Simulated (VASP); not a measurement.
Output of a VASP run:

File OSZICAR:
```
       N       E                     dE             d eps       ncg     rms          rms(c)
DAV:   1     0.707038045887E+03    0.70704E+03   -0.22023E+04  1232   0.101E+03
DAV:   2     0.638110402570E+02   -0.64323E+03   -0.63352E+03  1368   0.421E+02
DAV:   3    -0.411522248979E+02   -0.10496E+03   -0.99278E+02  1752   0.144E+02
DAV:   4    -0.466797293073E+02   -0.55275E+01   -0.55081E+01  1632   0.364E+01
DAV:   5    -0.467924932419E+02   -0.11276E+00   -0.11230E+00  1616   0.645E+00    0.146E+01
DAV:   6    -0.424127724967E+02    0.43797E+01   -0.12790E+01  1644   0.283E+01    0.761E+00
DAV:   7    -0.421996176159E+02    0.21315E+00   -0.12532E+00  1754   0.788E+00    0.336E+00
DAV:   8    -0.421878764220E+02    0.11741E-01   -0.36811E-01  1568   0.401E+00    0.987E-01
DAV:   9    -0.421731794608E+02    0.14697E-01   -0.15528E-01  1632   0.310E+00    0.745E-01
DAV:  10    -0.421725093128E+02    0.67015E-03   -0.11489E-02  1632   0.957E-01    0.514E-01
DAV:  11    -0.421726526620E+02   -0.14335E-03   -0.33602E-03  1720   0.402E-01    0.156E-01
DAV:  12    -0.421726991573E+02   -0.46495E-04   -0.52253E-04  1552   0.123E-01    0.802E-02
DAV:  13    -0.421726634463E+02    0.35711E-04   -0.26661E-04  1604   0.139E-01    0.227E-02
DAV:  14    -0.421726761157E+02   -0.12669E-04   -0.40670E-05  1616   0.413E-02    0.308E-02
DAV:  15    -0.421726753048E+02    0.81090E-06   -0.22873E-06   814   0.138E-02
   1 F= -.42172675E+02 E0= -.42172675E+02  d E =-.945568E-11
```

**OUTCAR**
```
------------------------ aborting loop because EDIFF is reached ----------------------------------------
  FORCE on cell =-STRESS in cart. coord.  units (eV):
  Direction    XX          YY          ZZ          XY          YZ          ZX
  --------------------------------------------------------------------------------------
  Total       -2.2498262     -2.2498260     -1.7144076      0.0000000     -0.0000000      0.0000000
  in kB      -16.6578628    -16.6578609    -12.6935879      0.0000000     -0.0000000      0.0000000
  external PRESSURE =     -15.3364372 kB  Pullay stress =       0.0000000 kB
  volume of cell :      216.39
      direct lattice vectors                 reciprocal lattice vectors
     3.204360000  1.850038000  6.083690000     0.156037399  0.090088240  0.054791308
    -3.204360000  1.850038000  6.083690000    -0.156037399  0.090088240  0.054791308
     0.000000000 -3.700076000  6.083690000     0.000000000 -0.180176479  0.054791308
 POSITION                                       TOTAL-FORCE (eV/Angst)
 -----------------------------------------------------------------------------------
      0.00000      0.00000      6.08345        -0.000000      0.000000      0.001013
      0.00000      0.00000     12.16762        -0.000000      0.000000     -0.001013
      0.90084      1.85054      7.49888        -0.123787     -0.000345     -0.145807
     -0.90084     -1.85054     10.75219         0.123787      0.000345      0.145807
     -2.05303     -0.14512      7.49888         0.062193     -0.107030     -0.145807
      2.05303      0.14512     10.75219        -0.062193      0.107030      0.145807
      1.15219     -1.70542      7.49888         0.061594      0.107375     -0.145807
     -1.15219      1.70542     10.75219        -0.061594     -0.107375      0.145807
 -----------------------------------------------------------------------------------
    total drift:                                0.000000     -0.000000      0.000000
  FREE ENERGIE OF THE ION-ELECTRON SYSTEM (eV)
  ---------------------------------------------------
  free  energy   TOTEN  =       -42.1726753048 eV

  energy  without entropy=      -42.1726753048  energy(sigma->0) =      -42.17267530
```
(Selected blocks of OUTCAR.)

### POSCAR
```
ScCl3
1
    3.2043600000     1.8500380000     6.0836900000
   -3.2043600000     1.8500380000     6.0836900000
    0.0000000000    -3.7000760000     6.0836900000
Sc Cl
2 6
Direct
  0.3333200000   0.3333200000   0.3333200000
  0.6666800000   0.6666800000   0.6666800000
  0.7181500000   0.4370200000   0.0774500000
  0.2818500000   0.5629800000   0.9225500000
  0.0774500000   0.7181500000   0.4370200000
  0.9225500000   0.2818500000   0.5629800000
  0.4370200000   0.0774500000   0.7181500000
  0.5629800000   0.9225500000   0.2818500000
```

**Question.** Write an INCAR and KPOINTS that could have produced this output.

**Answer.** Several could match; the one computed here: the input of the run itself, PBEsol GGA, plane waves, VASP's PBE PAW potentials (set 64).

### KPOINTS
```
Automatic mesh
0
Gamma
4 4 4
0 0 0
```

INCAR:
```
# general
SYSTEM  = ScCl3
PREC    = Accurate
ENCUT   = 300   # plane-wave cut-off (eV)
LREAL   = F   # projection in real space or not
LASPH   = T

# electronic loop
EDIFF   = 1E-6   # SCF stop (eV)
NELM    = 100   # most electronic steps
ALGO    = Normal   # blocked Davidson
LMAXMIX = 4   # l cut-off of mixed one-centre charges

# smearing
ISMEAR  = -1
SIGMA   = 0.02   # width (eV)

# functional
GGA     = PS

# ions
ISIF    = 2   # forces and stress, cell fixed

# output
LWAVE   = F
LCHARG  = F
```

POTCAR, in this order: Sc_sv Cl (PBE.64 set). Program: vasp_std.

At this cut-off the stress carries a Pulay error, which pulls relaxed volumes low.

The structure comes from a computed database's ScCl3 entry (R-3); how it stands against other phases isn't given here. The cell was not relaxed at this level.
